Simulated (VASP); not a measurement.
These are PBEsol GGA, VASP's PBE PAW potentials (set 64) (plane waves; VASP 6.6.1) values and carry that method's errors.

Input for VASP

File POSCAR:
```
Y(NiP)2
1
   -1.9295000000     1.9295000000     4.6660000000
    1.9295000000    -1.9295000000     4.6660000000
    1.9295000000     1.9295000000    -4.6660000000
P Ni Y
2 2 1
Direct
  0.3818760000   0.3549370000  -0.0162470000
  0.6262870000   0.6346800000   0.0117400000
  0.7431400000   0.2655270000   0.5055530000
  0.2371440000   0.7370380000   0.4802950000
  0.0115530000   0.0078180000   0.0186590000
```

**INCAR**
```
# general
SYSTEM  = Y(NiP)2
PREC    = Accurate
ENCUT   = 300
LREAL   = .False.
LASPH   = .True.

# electronic loop
EDIFF   = 1E-6
NELM    = 100
ALGO    = Normal
LMAXMIX = 4

# smearing
ISMEAR  = 0
SIGMA   = 0.2

# functional
GGA     = PS

# spin
ISPIN   = 2
MAGMOM  = 2*0.0 2*2.0 0.0

# ions
ISIF    = 2

# output
LWAVE   = .False.
LCHARG  = .False.
LORBIT  = 11
```

File KPOINTS:
```
kpoints
0
G
 6 6 6
```

POTCAR, in this order: P Ni Y_sv (PBE.64 set). Program: vasp_std.

Output

OSZICAR:
```
       N       E                     dE             d eps       ncg     rms          rms(c)
DAV:   1     0.204954525013E+03    0.20495E+03   -0.13387E+04 11648   0.116E+03
DAV:   2    -0.226883649163E+02   -0.22764E+03   -0.22215E+03 11720   0.310E+02
DAV:   3    -0.381951965068E+02   -0.15507E+02   -0.15077E+02 14844   0.841E+01
DAV:   4    -0.389255057461E+02   -0.73031E+00   -0.72561E+00 19302   0.168E+01
DAV:   5    -0.389378637955E+02   -0.12358E-01   -0.12345E-01 15700   0.180E+00    0.414E+01
DAV:   6    -0.470524454782E+02   -0.81146E+01   -0.11331E+02 15156   0.141E+02    0.337E+01
DAV:   7    -0.357394022262E+02    0.11313E+02   -0.39325E+01 14712   0.108E+02    0.157E+01
DAV:   8    -0.370309250484E+02   -0.12915E+01   -0.13617E+01 18616   0.295E+01    0.153E+01
DAV:   9    -0.361179667223E+02    0.91296E+00   -0.39978E+00 16806   0.240E+01    0.556E+00
DAV:  10    -0.362021159379E+02   -0.84149E-01   -0.29871E-01 18302   0.672E+00    0.313E+00
DAV:  11    -0.362799425475E+02   -0.77827E-01   -0.76964E-01 17714   0.172E+01    0.328E+00
DAV:  12    -0.362002535072E+02    0.79689E-01   -0.56938E-01 17300   0.145E+01    0.855E-01
DAV:  13    -0.362023119935E+02   -0.20585E-02   -0.20010E-02 16750   0.189E+00    0.409E-01
DAV:  14    -0.362022591690E+02    0.52824E-04   -0.13174E-03 15140   0.290E-01    0.239E-01
DAV:  15    -0.362020439534E+02    0.21522E-03   -0.41689E-04 18276   0.259E-01    0.125E-01
DAV:  16    -0.362019566036E+02    0.87350E-04   -0.31125E-04 18450   0.202E-01    0.368E-02
DAV:  17    -0.362019585323E+02   -0.19287E-05   -0.37584E-05 16484   0.479E-02    0.128E-02
DAV:  18    -0.362019586655E+02   -0.13321E-06   -0.11048E-06  9340   0.899E-03
   1 F= -.36201959E+02 E0= -.36187154E+02  d E =-.296100E-01  mag=    -0.0003
```

**OUTCAR**
```
------------------------ aborting loop because EDIFF is reached ----------------------------------------
  FORCE on cell =-STRESS in cart. coord.  units (eV):
  Direction    XX          YY          ZZ          XY          YZ          ZX
  --------------------------------------------------------------------------------------
  Total       -1.2100473     -1.0668972     -1.0749881      0.0761891     -0.0059793      0.1673481
  in kB      -27.9009264    -24.6002132    -24.7867698      1.7567463     -0.1378698      3.8586642
  external PRESSURE =     -25.7626365 kB  Pullay stress =       0.0000000 kB
  volume of cell :       69.49
      direct lattice vectors                 reciprocal lattice vectors
    -1.929500000  1.929500000  4.666000000     0.000000000  0.259134491  0.107158165
     1.929500000 -1.929500000  4.666000000     0.259134491  0.000000000  0.107158165
     1.929500000  1.929500000 -4.666000000     0.259134491  0.259134491  0.000000000
  FREE ENERGIE OF THE ION-ELECTRON SYSTEM (eV)
  ---------------------------------------------------
  free  energy   TOTEN  =       -36.2019586655 eV

  energy  without entropy=      -36.1723487114  energy(sigma->0) =      -36.18715369

 total charge

# of ion       s       p       d       f       tot
--------------------------------------------------
    1        0.994   1.465   0.000   0.000   2.459
    2        0.993   1.467   0.000   0.000   2.460
    3        0.467   0.610   8.500   0.000   9.576
    4        0.468   0.611   8.502   0.000   9.580
    5        2.162   6.374   1.142   0.061   9.740
--------------------------------------------------
tot          5.084  10.526  18.144   0.061  33.815

 magnetization (x)

# of ion       s       p       d       f       tot
--------------------------------------------------
    1        0.000   0.000   0.000   0.000   0.000
    2        0.000   0.000   0.000   0.000   0.000
    3       -0.000  -0.000   0.000   0.000   0.000
    4       -0.000  -0.000   0.000   0.000   0.000
    5       -0.000   0.000  -0.000   0.000  -0.000
--------------------------------------------------
tot         -0.000   0.000   0.000   0.000   0.000
```
(Selected blocks of OUTCAR.)

### OUTCAR
```
 val. band max:        9.0440722380   @ k =  -0.1667   0.5000   0.1667

 cond. band min:       9.1267217826   @ k =   0.5000   0.0000   0.0000


 Fermi energy:         9.0869334570

 spin component 1

 k-point     1 :       0.0000    0.0000    0.0000
  band No.  band energies     occupation
      1     -33.2858      1.00000
      2     -13.4041      1.00000
      3     -13.3447      1.00000
      4     -13.3426      1.00000
      5      -5.0644      1.00000
      6      -1.0037      1.00000
      7       1.3076      1.00000
      8       4.2891      1.00000
      9       4.3367      1.00000
     10       5.1555      1.00000
     11       5.2133      1.00000
     12       5.4774      1.00000
     13       5.5966      1.00000
     14       6.7768      1.00000
     15       6.8801      1.00000
     16       7.2301      1.00000
     17       7.2656      1.00000
     18       7.3830      1.00000
     19       7.8220      1.00000
     20       8.0950      1.00000
     21       9.2440      0.13329
     22       9.2629      0.10676
     23      11.5703      0.00000
     24      12.1623      0.00000
     25      12.3575      0.00000
     26      12.7220      0.00000

 k-point     2 :       0.1667   -0.0000    0.0000
  band No.  band energies     occupation
      1     -33.2830      1.00000
      2     -13.4102      1.00000
      3     -13.3984      1.00000
      4     -13.3365      1.00000
      5      -4.7859      1.00000
      6      -1.2293      1.00000
      7       1.6653      1.00000
      8       3.8374      1.00000
      9       4.2271      1.00000
     10       4.8082      1.00000
     11       5.1662      1.00000
     12       5.5028      1.00000
     13       5.7312      1.00000
     14       6.6709      1.00000
     15       6.8337      1.00000
     16       7.1056      1.00000
     17       7.2000      1.00000
     18       7.2508      1.00000
     19       7.8224      1.00000
     20       8.2431      1.00000
...
```

At this cut-off the stress carries a Pulay error, which pulls relaxed volumes low.

The structure comes from a measured Ni2YP2 entry of the Crystallography Open Database, whose conditions weren't checked. The cell was not relaxed at this level, atoms are displaced from their ideal sites. The k-mesh is coarse (spacing up to 0.38 per Å, 2π included), so the numbers may not be converged in it.
